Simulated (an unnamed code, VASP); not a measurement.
**TaC (TaC strained to the junction's net) in two plane-wave programs**

Wanted: the spread between two codes on one cell, functional and k mesh. The cell is generated by rule, not measured, and may not be a known phase. The structure shown is the end of the unnamed-code relaxation below.

Method: plane waves, with VASP 6.6.1 beside it; PBE with D3(BJ), in the unnamed code.

## (1) The starting structure

The structure is trigonal, space group R-3m (No. 166). The conventional cell has a = 3.097 Å, b = 3.097 Å, c = 7.781 Å, α = 90.00°, β = 90.00°, γ = 120.00°. Nearest to Ta lie 6 C at 2.21 Å. Nearest to C lie 6 Ta at 2.21 Å. Farther neighbours are not listed.

## (2) the unnamed code: relaxation, PBE with D3(BJ)

The unnamed code runs on its default PAW (the set named soft_2) files.

This run makes the geometry at which the two programs are then compared.

File input.yaml:

```yaml
crystal:
  lattice:
    - [3.097, 0.0, 0.0]
    - [-1.5485, 2.6820806755, 0.0]
    - [0.0, 0.0, 7.8810501371]
  atoms:
    - { symbol: Ta, position: [0.0, 0.0, 0.0] }
    - { symbol: C, position: [0.3333333333, 0.6666666667, 0.1666666667] }
    - { symbol: Ta, position: [0.6666666667, 0.3333333333, 0.3333333333] }
    - { symbol: C, position: [0.0, 0.0, 0.5] }
    - { symbol: Ta, position: [0.3333333333, 0.6666666667, 0.6666666667] }
    - { symbol: C, position: [0.6666666667, 0.3333333333, 0.8333333333] }
kpoints:
  mp_grid: { grid: [12, 12, 4] }
scf:
  occupations: { method: fermi_dirac, width: 0.1 }
  max_iter: 150
hamiltonian:
  xc: pbe
  dispersion: d3bj
relax:
  f_tol: 0.01
  max_steps: 40
  cell: { fix: [a, b, angles] }
```

Launch:

```bash
dft run input.yaml --threads 4 --pin off --max-ram 16384MiB --backend cpu --events-out ev --progress --plain --runs-dir out
```

Numbers of over 12 decimals in the logs are rounded to 6 here.

What it wrote:

```text
Engine: dft, aarch64-unknown-linux-gnu
Pseudopotentials: kind: paw
Pseudopotential: Ta, paw, valence charge 13, recommended cutoff 420 eV (normal), Ta.paw
Pseudopotential: C, paw, valence charge 4, recommended cutoff 420 eV (normal), C.paw
Functional definition: PBE
  parameter kappa = 0.804
  parameter beta = 0.066725
  exchange = pbe_x(kappa = kappa, mu = beta*pi^2/3)
  correlation = pbe_c(beta = beta)
Crystal: 6 atoms, lattice volume = 65.463 Å³
Basis set: ecut = 420 eV, 1263 PW (Γ), exchange–correlation on 48×48×108 points (8 copies of the dense FFT grid, shifted against one another)
Bands: 32, of which v1, the nominal top of the filled ones, is band 26 counted from 1 (25 counted from 0)
Symmetry: 36 space group operations
Space group: R-3m (ITA 166), of the structure as read, at distance tolerance 4.0e-5 Å
k-points: 69 of 576
Non-local potential: Ta, projectors of the file, l = 0: 3, l = 1: 2, l = 2: 2, l = 3: 1
Non-local potential: C, projectors of the file, l = 0: 2, l = 1: 2, l = 2: 1
PAW form: soft (Blöchl's): semilocal exchange-correlation on the pseudo side does not see the compensation charge
PAW one-centre angular grid: Ta, 590 points (default); XC on 64 Gauss nodes
PAW one-centre angular grid: C, 110 points (default); XC on 64 Gauss nodes
Initial density: superposition of atomic densities (neutral atoms: chi_scale 0, normalization atom), corrected by the library's trained network
Initial wavefunctions: pseudopotential atomic-orbital guess
Functional: x = pbe(κ = 0.804, μ = 0.219515), c = pbe(β = 0.066725)
SCF iter   1: F=—  HF=-30555.863976 eV  |F-HF|=—  |Δ(HF+E_count)|=         —  Δρ=1.98e-3  dr2=1.59e-3  ethr=1.77e-3  ⟨swp⟩=5.3  Hψ=8981  notcnv=0
preconditioner: auto → Kerker (q_TF=auto, 2.617 Å⁻¹)  [metal: Δε(μ)=0.012 eV  Ē_g=8.496 eV  σ=0.100 eV  W_gap=0.03  n_scr=24 (ndim 8)  ℏωp=23.8 eV  f_vac=0.000  D(μ)=1.83/eV (n_scr^D=4)]
SCF iter   2: F=—  HF=-30555.863741 eV  |F-HF|=—  |Δ(HF+E_count)|=   2.35e-4  Δρ=1.10e-3  dr2=3.53e-4  ethr=3.12e-6  ⟨swp⟩=2.0  Hψ=4496  notcnv=0
SCF iter   3: F=—  HF=-30555.864011 eV  |F-HF|=—  |Δ(HF+E_count)|=   2.70e-4  Δρ=2.61e-4  dr2=2.15e-5  ethr=6.92e-7  ⟨swp⟩=2.0  Hψ=3086  notcnv=0
SCF iter   4: F=—  HF=-30555.864061 eV  |F-HF|=—  |Δ(HF+E_count)|=   4.93e-5  Δρ=5.41e-5  dr2=1.86e-6  ethr=4.22e-8  ⟨swp⟩=2.0  Hψ=2959  notcnv=0
iter 5 did not close the SCF: its close was put off for the readings that it lacked (scf_convergence_deferred on its scf_iter line)
SCF iter   5: F=-30555.864061 eV  HF=-30555.864061 eV  |F-HF|=2.98e-8  |Δ(HF+E_count)|=   5.40e-8  Δρ=1.58e-5  dr2=9.97e-8  ethr=3.66e-9  ⟨swp⟩=2.0  Hψ=3126  notcnv=0
SCF iter   6: F=-30555.864061 eV  HF=-30555.864061 eV  |F-HF|=5.38e-10  |Δ(HF+E_count)|=   1.78e-9  Δρ=2.36e-6  dr2=2.33e-9  ethr=1.96e-10  ⟨swp⟩=2.9  Hψ=7544  notcnv=0
SCF 1 converged in 6 iterations: F = -30555.864061 eV  dr2 = 2.33e-9
  greatest PAW one-centre occupation: 0.999 electrons in one spin orbital (limit 2), on the Ta atom at site 4 (counted from 0), in its partial waves of l = 0
relax step   1: F+E_penalty+E_count = -30555.86406061 eV  Δ(F+E_penalty+E_count) = +0.000e0 eV  max|allowed force component| = 7.507e-27 eV/Å  Δτ_max = 0.0000 Å  P = +2.171 GPa  Ω = 65.463 Å³  fix = [a, b, alpha, beta, gamma]  reactions: a +7.094, b +7.094 GPa  (6 SCF iters, dr2 threshold 1.00e-7 eV, accepted)
[...]
relax step   3: F+E_penalty+E_count = -30555.88559586 eV  Δ(F+E_penalty+E_count) = -1.692e-2 eV  max|allowed force component| = 1.121e-26 eV/Å  Δτ_max = 0.0000 Å  P = +6.548 GPa  Ω = 64.660 Å³  energy of the carried Pulay correction = +1.559e-3 eV  fix = [a, b, alpha, beta, gamma]  reactions: a +9.934, b +9.934 GPa  (5 SCF iters, dr2 threshold 6.00e-7 eV, accepted)
[...]
relax step   4: F+E_penalty+E_count = -30555.88565664 eV  Δ(F+E_penalty+E_count) = -6.078e-5 eV  max|allowed force component| = 8.440e-27 eV/Å  Δτ_max = 0.0000 Å  P = +6.676 GPa  Ω = 64.637 Å³  energy of the carried Pulay correction = +1.604e-3 eV  fix = [a, b, alpha, beta, gamma]  reactions: a +10.017, b +10.017 GPa  (3 SCF iters, dr2 threshold 1.25e-7 eV, accepted)
[...]
relax step   5: F+E_penalty+E_count = -30555.88409677 eV  Δ(F+E_penalty+E_count) = +1.560e-3 eV  max|allowed force component| = 2.632e-27 eV/Å  Δτ_max = 0.0000 Å  P = +6.647 GPa  Ω = 64.637 Å³  fix = [a, b, alpha, beta, gamma]  reactions: a +10.003, b +10.003 GPa  stress off target by 6.43e-2 GPa on what of the cell is left free  SCF on the basis re-selected at this cell (its energy is not comparable with the rows above)  (5 SCF iters)
[...]
relax step   6: F+E_penalty+E_count = -30555.88411170 eV  Δ(F+E_penalty+E_count) = -1.492e-5 eV  max|allowed force component| = 1.551e-27 eV/Å  Δτ_max = 0.0000 Å  P = +6.685 GPa  Ω = 64.630 Å³  energy of the carried Pulay correction = +1.358e-5 eV  fix = [a, b, alpha, beta, gamma]  reactions: a +10.028, b +10.028 GPa  (3 SCF iters, dr2 threshold 1.03e-8 eV, accepted)
[...]
relax step   7: F+E_penalty+E_count = -30555.88409124 eV  Δ(F+E_penalty+E_count) = +2.046e-5 eV  max|allowed force component| = 6.452e-28 eV/Å  Δτ_max = 0.0000 Å  P = +6.685 GPa  Ω = 64.630 Å³  fix = [a, b, alpha, beta, gamma]  reactions: a +10.028, b +10.028 GPa  stress off target by 3.32e-4 GPa on what of the cell is left free  SCF on the basis re-selected at this cell (its energy is not comparable with the rows above)  (4 SCF iters)
basis re-selected at this cell: Δ(F+E_penalty+E_count) = +2.046e-5 eV, ΔP = -0.000 GPa vs the last step (what re-selecting the basis moved, of the pressure what is left beyond the Pulay correction that the steps carried, after the strain that the cell walked since its last selection, with what the two solves' SCF thresholds leave and, on support functions, any second-order correction that the steps lacked; it is no m [...]
SCF converged after 4 iterations
Free energy (F): -30555.884091 eV
Harris-Foulkes:  -30555.884091 eV  (|F-HF|=7.28e-12)
Internal energy: -30555.826303 eV  (E = F + TS)
E sigma→0 (E₀):  -30555.855197 eV
Entropy (-TS):   -0.057788 eV (-9.631 meV/atom)
Fermi energy:    20.582089 eV
--- Per-component energies (eV) ---
  E_band       = -165.001064
  E_kinetic    = 1377.919364
  E_local      = -1610.054482  (includes V_loc(G=0)·N_el)
  E_nonlocal   = 124.400692
  E_hartree    = 552.038270
  E_xc         = -806.575651
  E_vxc        = -800.226824  (∫ρ·V_xc dr)
  E_paw        = -25488.757077  (= ΣΔE_a)
  E_vpaw       = -361.116761  (= ΣTr[D̂ρ^β])
  E_aug_tail   = 0.000489  (compensation charges beyond the density's cutoff)
  E_ewald      = -4701.962603
  E_disp       = -2.835305  (pairwise vdW)
  E_smearing   = -0.057788  (= −TS)
  E_closure    = 0.000000  (closes the sum)
  Σ components = -30555.884091   (vs F -30555.884091, Δ=0.00e0)
--- Forces (eV/Å), atoms counted from 1 ---
  atom   1  Ta     0.00000000     0.00000000     0.00000000
  atom   2  C      0.00000000     0.00000000     0.00000000
  atom   3  Ta     0.00000000    -0.00000000    -0.00000000
  atom   4  C      0.00000000     0.00000000     0.00000000
  atom   5  Ta     0.00000000     0.00000000     0.00000000
  atom   6  C     -0.00000000    -0.00000000     0.00000000
  max |Σ_I F_I| component: 5.90e-28 eV/Å
--- Stress (GPa, compression-positive) ---
       10.027752       0.000000      -0.000000
        0.000000      10.027752       0.000000
        0.000000      -0.000000      -0.000332
  P = ⅓ Tr σ = 6.6851 GPa (66.851 kbar)
--- Relaxed structure (5 steps of the walk, 5 accepted, 2 SCFs on fresh bases) ---
  F+E_penalty+E_count = -30555.88409124 eV   max|allowed force component| = 6.452e-28 eV/Å   (the final SCF, on the basis selected at the relaxed cell)
  cell:  # Å, volume = 64.6305 Å³
    - [3.097000, 0, 0]
    - [-1.548500, 2.682081, 0]
    - [0, 0, 7.780804]
  atoms:
    - { symbol: Ta, position: [0, 0, 0] }
    - { symbol: C, position: [0.333333, 0.666667, 0.166667] }
    - { symbol: Ta, position: [0.666667, 0.333333, 0.333333] }
    - { symbol: C, position: [0, 0, 0.500000] }
    - { symbol: Ta, position: [0.333333, 0.666667, 0.666667] }
    - { symbol: C, position: [0.666667, 0.333333, 0.833333] }
```

Elapsed: 9.1 s, on 4 threads of Arm Neoverse V2, shared host; peak memory 0.44 GiB.

## (3) VASP: single point, PBE with D3(BJ)

The same cell, functional, mesh and smearing now go to VASP, with its own data sets.

Lines of VASP's logs that name or quote its potential files are left out.

File INCAR:

```
SYSTEM = TaC
PREC = Accurate
ENCUT = 600
EDIFF = 1E-06
NELM = 120
ISMEAR = -1
SIGMA = 0.1
LREAL = .FALSE.
ALGO = Normal
GGA = PE
IVDW = 12
NBANDS = 28
LASPH = .TRUE.
LORBIT = 11
LWAVE = .FALSE.
LCHARG = .FALSE.
ISIF = 2
GGA_COMPAT = .FALSE.
KPAR = 2
```

File POSCAR:

```
TaC
1.0
    3.0970000000      0.0000000000      0.0000000000
   -1.5485000000      2.6820806755      0.0000000000
    0.0000000000      0.0000000000      7.7808035957
Ta C
3 3
Direct
    0.0000000000      0.0000000000      0.0000000000
    0.6666666667      0.3333333333      0.3333333333
    0.3333333333      0.6666666667      0.6666666667
    0.3333333333      0.6666666667      0.1666666667
    0.0000000000      0.0000000000      0.5000000000
    0.6666666667      0.3333333333      0.8333333333
```

File KPOINTS:

```
Automatic mesh
0
Gamma
12 12 4
0 0 0
```

The projector-augmented-wave data sets are Ta_pv and C (PBE family, release 64).

Launch:

```bash
mpirun -np 2 vasp_std
```

What it wrote:

```text
[banner, memory and clock lines left out]
running    2 mpi-ranks, on    1 nodes
 distrk:  each k-point on    1 cores,    2 groups
 distr:  one band on    1 cores,    1 groups

 POSCAR found type information on POSCAR TaC
 POSCAR found :  2 types and       6 ions
 LDA part: xc-table for (Slater+PW92), standard interpolation
 POSCAR, INCAR and KPOINTS ok, starting setup
 FFT: planning ... GRIDC
 FFT: planning ... GRID_SOFT
 FFT: planning ... GRID
 WAVECAR not read
 entering main loop
       N       E                     dE             d eps       ncg     rms          rms(c)
DAV:   1     0.415137560303E+03    0.41514E+03   -0.26494E+04  3864   0.184E+03
DAV:   2    -0.532690017261E+02   -0.46841E+03   -0.45801E+03  4420   0.496E+02
DAV:   3    -0.764546919765E+02   -0.23186E+02   -0.22708E+02  4892   0.967E+01
DAV:   4    -0.768956297183E+02   -0.44094E+00   -0.43627E+00  4944   0.124E+01
DAV:   5    -0.769042149285E+02   -0.85852E-02   -0.85444E-02  5004   0.141E+00    0.448E+01
DAV:   6    -0.666485919520E+02    0.10256E+02   -0.58050E+01  4576   0.378E+01    0.183E+01
DAV:   7    -0.665317787819E+02    0.11681E+00   -0.16311E+00  4660   0.730E+00    0.825E+00
DAV:   8    -0.664927822290E+02    0.38997E-01   -0.10979E-01  4536   0.204E+00    0.565E-01
DAV:   9    -0.664900522273E+02    0.27300E-02   -0.29517E-02  4904   0.714E-01    0.207E-01
DAV:  10    -0.664896790332E+02    0.37319E-03   -0.57567E-03  4816   0.478E-01    0.725E-02
DAV:  11    -0.664896089401E+02    0.70093E-04   -0.23268E-04  4996   0.102E-01    0.252E-02
DAV:  12    -0.664895967157E+02    0.12224E-04   -0.92612E-05  4940   0.544E-02    0.978E-03
DAV:  13    -0.664895959463E+02    0.76945E-06   -0.34646E-06  3932   0.121E-02
   1 F= -.69324025E+02 E0= -.69295108E+02  d E =-.578334E-01
```

From OUTCAR (step 3):

```text
ion  position               nearest neighbor table
   1  0.000  0.000  0.000-   4 2.21   6 2.21   4 2.21   6 2.21   6 2.21   4 2.21   2 3.15   3 3.15
                             3 3.15   2 3.15   3 3.15   2 3.15
   2  0.667  0.333  0.333-   4 2.21   4 2.21   4 2.21   5 2.21   5 2.21   5 2.21   1 3.15   1 3.15
                             1 3.15   3 3.15   3 3.15   3 3.15
   3  0.333  0.667  0.667-   6 2.21   6 2.21   6 2.21   5 2.21   5 2.21   5 2.21   1 3.15   1 3.15
                             1 3.15   2 3.15   2 3.15   2 3.15
   4  0.333  0.667  0.167-   2 2.21   2 2.21   2 2.21   1 2.21   1 2.21   1 2.21
   5  0.000  0.000  0.500-   2 2.21   3 2.21   3 2.21   2 2.21   2 2.21   3 2.21
   6  0.667  0.333  0.833-   3 2.21   3 2.21   3 2.21   1 2.21   1 2.21   1 2.21

  LATTYP: Found a hexagonal cell.
 ALAT       =     3.0970000000
 C/A-ratio  =     2.5123679676

 Subroutine GETGRP returns: Found 12 space group operations
 (whereof 12 operations were pure point group operations)

The static configuration has the point symmetry D_3d.

 Found     69 irreducible k-points:

   k-points           NKPTS =     69   k-points in BZ     NKDIM =     69   number of bands    NBANDS=     28

   dimension x,y,z NGX =    28 NGY =   28 NGZ =   64
   dimension x,y,z NGXF=    56 NGYF=   56 NGZF=  128

   ENCUT  =  600.0 eV  44.10 Ry    6.64 a.u.   6.19  6.19 15.54*2*pi/ulx,y,z

   NELECT =      45.0000    total number of electrons

 k-points in reciprocal lattice and weights: Automatic mesh
   0.00000000  0.00000000  0.00000000       0.002
   0.08333333  0.00000000  0.00000000       0.010
   0.16666667 -0.00000000  0.00000000       0.010
   0.25000000  0.00000000  0.00000000       0.010
   0.33333333  0.00000000  0.00000000       0.010
   0.41666667  0.00000000  0.00000000       0.010
   0.50000000  0.00000000  0.00000000       0.005
   0.08333333  0.08333333  0.00000000       0.010
   0.16666667  0.08333333  0.00000000       0.021
[...]
0.33333333  0.25000000  0.50000000       0.021
   0.33333333  0.33333333  0.50000000       0.003

 average (electrostatic) potential at core
       1 -34.9017       2 -34.9017       3 -34.9017       4 -46.4227       5 -46.4227
       6 -46.4227

 E-fermi :   8.6555

 k-point     1 :       0.0000    0.0000    0.0000
  band No.  band energies     occupation
    ...
     20       7.4019      1.99999
     21       7.4019      1.99999
     22       8.0314      1.99611
     23       8.2363      1.97019
     24       8.2363      1.97019
     25       9.3563      0.00181
     26       9.3563      0.00181
     27      10.1300      0.00000
     28      10.1300      0.00000

 k-point     2 :       0.0833    0.0000    0.0000
  band No.  band energies     occupation
    ...
     20       6.7027      2.00000
     21       6.9453      2.00000
     22       7.2720      2.00000
     23       8.2009      1.97899
     24       8.6951      0.80434
     25       9.1275      0.01766
     26       9.6721      0.00008
     27      10.1946      0.00000
     28      10.2126      0.00000

 k-point     3 :       0.1667   -0.0000    0.0000
  band No.  band energies     occupation
    ...
     20       5.5591      2.00000
     21       6.0384      2.00000
     22       7.4616      1.99999
     23       8.1173      1.99084
     24       8.7168      0.70242
     25       9.3382      0.00217
     26       9.5477      0.00027
     27      10.8891      0.00000
     28      11.3760      0.00000

 Edisp (eV)   -2.83443

  Total       4.33131     4.33131     0.29502     0.00000     0.00000     0.00000
  in kB     107.37235   107.37235     7.31360     0.00000     0.00000     0.00000
  external pressure =       74.02 kB  Pullay stress =        0.00 kB

  energy-cutoff  :      600.00
  volume of cell :       64.63
      direct lattice vectors                 reciprocal lattice vectors
     3.097000000  0.000000000  0.000000000     0.322893122  0.186422431  0.000000000
    -1.548500000  2.682080675  0.000000000     0.000000000  0.372844862  0.000000000
     0.000000000  0.000000000  7.780803596     0.000000000  0.000000000  0.128521429

 POSITION                                       TOTAL-FORCE (eV/Angst)
 -----------------------------------------------------------------------------------
      0.00000      0.00000      0.00000        -0.000000     -0.000000      0.000000
      1.54850      0.89403      2.59360        -0.000000     -0.000000      0.000000
     -0.00000      1.78805      5.18720         0.000000      0.000000      0.000000
     -0.00000      1.78805      1.29680        -0.000000     -0.000000     -0.000000
      0.00000      0.00000      3.89040         0.000000     -0.000000      0.000000
      1.54850      0.89403      6.48400        -0.000000     -0.000000      0.000000
 -----------------------------------------------------------------------------------
    total drift:                               -0.000000      0.000000      0.000000

  FREE ENERGIE OF THE ION-ELECTRON SYSTEM (eV)
  ---------------------------------------------------
  free  energy   TOTEN  =       -69.3240247555 eV

  energy  without entropy=      -69.2661913967  energy(sigma->0) =      -69.29510808

 total charge
# of ion       s       p       d       tot
------------------------------------------
    1        0.309   6.289   2.427   9.025
    2        0.309   6.289   2.427   9.025
    3        0.309   6.289   2.427   9.025
    4        0.868   1.606   0.000   2.474
    5        0.868   1.606   0.000   2.474
    6        0.868   1.606   0.000   2.474
--------------------------------------------------
tot          3.532  23.684   7.280  34.496

[... 3 further parts left out ...]
```

The run ends at a pressure of 7.40 GPa.

## (4) Side by side

Known differences besides the potentials themselves: the data sets hold 51 valence electrons in the unnamed code (on its default PAW (the set named soft_2) files) and 45 in VASP; the cutoff is 420 eV in the unnamed code and 600 eV in VASP; the unnamed code's pressure holds a Pulay correction, VASP's none. Total energies have different zeros and are not compared.

Compared:

```
      quantity  unnamed  VASP  difference
pressure (GPa)    6.69  7.40       -0.72
```

## (5) Outcome

```
difference in pressure (single point, PBE with D3(BJ)) : -0.72 GPa
```

**Reading.** The difference in pressure is -0.72 GPa (single point, PBE with D3(BJ)), within the 1 GPa picked in this series as the mark of a large difference. The data sets hold unlike numbers of valence electrons (51 in the unnamed code and 45 in VASP), so part of the differences may come from the potentials. Such differences can come from data sets, numerical settings and the points named under the comparisons, not from the functional's error against experiment.

[Lines on the potential files, build, host, timing and source positions are cut from VASP's logs without a mark.]

[Logs are printed without paths, hosts, clocks, repeated set-up lines and the standing remarks that a program may print on its own settings, such as how far it seeks lower states.]

[Hosts, paths, dates, database ids (printed as entryN), source tags and the programs' standing remarks are cut or masked in the printed files.]

[VASP runs that did not converge can be left out without a line of their own.]
